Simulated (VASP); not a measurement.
Data:

```
CELL_PARAMETERS angstrom
      3.12859     0.00000     0.00000
     -1.56429     2.70944     0.00000
      0.00000     0.00000     5.01696
ATOMIC_POSITIONS crystal
  Al 0.67572 0.33752 0.50433
  Al 0.32560 0.67193 0.00075
  N  0.66414 0.32572 0.87550
  N  0.33454 0.66482 0.37941
```

The numbers are results of PBE GGA, VASP's PBE PAW potentials (set 64) (plane waves; VASP), not measurements. Numerical set-up: 400 eV cut-off, 10×10×6 Γ-centred mesh, Gaussian smearing of 0.010 eV, potentials Al N.

At this cut-off the stress carries a Pulay error, which pulls relaxed volumes low.

Question: What does the run give for the energy per atom (σ→0), pressure?

Answer: 
```
Quantity                       Result
---------------------  --------------
energy per atom (σ→0)  -7.435 eV/atom
pressure                    -3.02 GPa
```

Only differences to runs with the same potentials and settings are physical.

The structure comes from a computed database's AlN entry; how it stands against other phases isn't given here. The cell was not relaxed at this level, atoms are displaced from their ideal sites.
